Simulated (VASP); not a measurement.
```
CELL_PARAMETERS angstrom
      0.00000     2.74000     2.74000
      2.74000     0.00000     2.74000
      2.74000     2.74000     0.00000
ATOMIC_POSITIONS crystal
  Yb 0.00000 0.00000 0.00000
```

The base run (VASP): PBE GGA, plane waves, VASP's PBE PAW potentials (set 64). Run with 400 eV cut-off, 10×10×10 Γ-centred mesh, first-order Methfessel-Paxton smearing of 0.10 eV, potentials Yb_2, PREC = Accurate, LASPH = .TRUE., LREAL = .FALSE.

The 4f electrons are frozen in the core of the lanthanide potential, so the filled 4f shell of divalent Yb is missing from the bands.

One setting is varied; ΔE counts from the base run. The base run took about 6 core-seconds. Costs are core time on shared hosts, one run each; read them as rough ratios.

Pressures at a finite cut-off, here 400 eV, hold a Pulay part, which wasn't tested here.

```csv
setting,cost over the base run,electronic steps,ΔE (meV/atom),pressure (GPa)
PREC = Low,within a factor of 2,11,-0.4,-0.43
PREC = Normal,within a factor of 2,11,0.0,-0.45
PREC = Single,within a factor of 2,11,0.0,-0.44
LASPH = .FALSE.,within a factor of 2,11,0.0,-0.45
base run,reference,11,0.0,-0.45
ADDGRID = .TRUE.,within a factor of 2,11,0.0,-0.45
LREAL = Auto,?,11,?,-0.45
```

Q: Some entries are withheld; supply them.

A: 
- LREAL = Auto, cost over the base run: about 3 times
- LREAL = Auto, ΔE (meV/atom): -0.2

Left out are runs that failed, have no time on record or changed the cell.

The crystal is elemental Yb metal in the fcc structure. The cell was not relaxed at this level.
